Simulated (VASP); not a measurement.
Input:

```xyz
3
Lattice="0.0594 2.9714 2.9714 3.0308 0.0000 3.0308 2.9714 2.9714 0.0594" Properties=species:S:1:pos:R:3 pbc="T T T"
Al     1.5154     1.4857     1.5154
Al     4.5462     4.4571     4.5462
Pt     0.0000     0.0000     0.0000
```

The numbers are results of PBE GGA, VASP's PBE PAW potentials (set 64) (plane waves; VASP), not measurements. Numerical set-up: 480 eV cut-off, 8×8×8 Γ-centred mesh, first-order Methfessel-Paxton smearing of 0.10 eV, potentials Al Pt.

Question: The ions are relaxed. Predict the relaxed structure.

Answer: 
```xyz
3
Lattice="0.0594 2.9714 2.9714 3.0308 0.0000 3.0308 2.9714 2.9714 0.0594" Properties=species:S:1:pos:R:3 pbc="T T T"
Al     1.5154     1.4466     1.5154
Al     4.5462     4.4961     4.5462
Pt     0.0000     0.0000     0.0000
```
Space group Immm (71), at a tolerance of 0.03 Å.

Question: How much energy does the relaxation gain?

Answer: The energy (σ→0) changes by -4.2 meV/atom, in 4 ionic steps.

```
step  E(σ→0) (eV)  max force (eV/Å)  pressure (GPa)  volume (Å³)
----  -----------  ----------------  --------------  -----------
1        -16.2176             0.317            0.33        52.45
2        -16.2255             0.199            0.23        52.45
3        -16.2303             0.016            0.12        52.45
4        -16.2304             0.001            0.12        52.45
```

The compound is PtAl2 in the fluorite structure. This cell was strained or had an atom moved on purpose. Symmetry was kept, so distortions that lower it aren't found.
